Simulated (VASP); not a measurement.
Input for VASP

### INCAR
```
SYSTEM = CdI2
PREC = Accurate
ENCUT = 400
EDIFF = 1E-6
NELM = 40
ALGO = Normal
LREAL = .FALSE.
LASPH = .TRUE.
ISMEAR = 0
SIGMA = 0.05
GGA = PE
LMAXMIX = 4
LWAVE = .FALSE.
LCHARG = .FALSE.
ISIF = 2
```

File KPOINTS:
```
Automatic mesh
0
Gamma
5 5 3
0 0 0
```

**POSCAR**
```
CdI2
1
    2.1624000000    -3.7453870000     0.0000000000
    2.1624000000     3.7453870000     0.0000000000
    0.0000000000     0.0000000000     6.9972000000
Cd I
1 3
Direct
  0.0000000000   0.0000000000   0.0000000000
  0.3333330000   0.6666670000   0.2490000000
  0.6666670000   0.3333330000   0.7510000000
  0.6666670000   0.3333330000   0.7510000000
```

POTCAR, in this order: Cd I (PBE.64 set). Program: vasp_std.

What VASP printed:

### standard output
```
 POSCAR found type information on POSCAR CdI
 POSCAR found :  2 types and       4 ions
 Reading from existing POTCAR
 Reading from existing POTCAR
 LDA part: xc-table for (Slater+PW92), standard interpolation

 -----------------------------------------------------------------------------
|                                                                             |
|           W    W    AA    RRRRR   N    N  II  N    N   GGGG   !!!           |
|           W    W   A  A   R    R  NN   N  II  NN   N  G    G  !!!           |
|           W    W  A    A  R    R  N N  N  II  N N  N  G       !!!           |
|           W WW W  AAAAAA  RRRRR   N  N N  II  N  N N  G  GGG   !            |
|           WW  WW  A    A  R   R   N   NN  II  N   NN  G    G                |
|           W    W  A    A  R    R  N    N  II  N    N   GGGG   !!!           |
|                                                                             |
|     The distance between some ions is very small. Please check the          |
|     nearest-neighbor list in the OUTCAR file.                               |
|     I HOPE YOU KNOW WHAT YOU ARE DOING!                                     |
|                                                                             |
 -----------------------------------------------------------------------------

 POSCAR, INCAR and KPOINTS ok, starting setup
 WAVECAR not read
 entering main loop
       N       E                     dE             d eps       ncg     rms          rms(c)
 WARNING: CNORMN: search vector ill defined

 -----------------------------------------------------------------------------
|                                                                             |
|     EEEEEEE  RRRRRR   RRRRRR   OOOOOOO  RRRRRR      ###     ###     ###     |
|     E        R     R  R     R  O     O  R     R     ###     ###     ###     |
|     E        R     R  R     R  O     O  R     R     ###     ###     ###     |
|     EEEEE    RRRRRR   RRRRRR   O     O  RRRRRR       #       #       #      |
|     E        R   R    R   R    O     O  R   R                               |
|     E        R    R   R    R   O     O  R    R      ###     ###     ###     |
|     EEEEEEE  R     R  R     R  OOOOOOO  R     R     ###     ###     ###     |
|                                                                             |
|     EDDAV: Call to ZHEGV failed. Returncode = 13 2 16                       |
|                                                                             |
|       ---->  I REFUSE TO CONTINUE WITH THIS SICK JOB ... BYE!!! <----       |
|                                                                             |
 -----------------------------------------------------------------------------
```

Problem. From input and log, find the fault in this run and mend it.

Solution. The cause: one atom is typed twice, on or next to the same site. VASP stops with an error: EDDAV: Call to ZHEGV failed. Returncode = 13 2 16 ----> I REFUSE TO CONTINUE WITH THIS SICK JOB ... BYE!!! <---- To mend it, correct POSCAR.
**POSCAR**
```
CdI2
1
    2.1624000000    -3.7453870000     0.0000000000
    2.1624000000     3.7453870000     0.0000000000
    0.0000000000     0.0000000000     6.9972000000
Cd I
1 2
Direct
  0.0000000000   0.0000000000   0.0000000000
  0.3333330000   0.6666670000   0.2490000000
  0.6666670000   0.3333330000   0.7510000000
```
The mended run (PBE GGA, plane waves, VASP's PBE PAW potentials (set 64)) converges, and its OSZICAR ends with
```
   1 F= -.55170062E+01 E0= -.55170062E+01  d E =-.302269E-11
```

The electron count is odd and the run is not spin-polarised, which forces a metal.
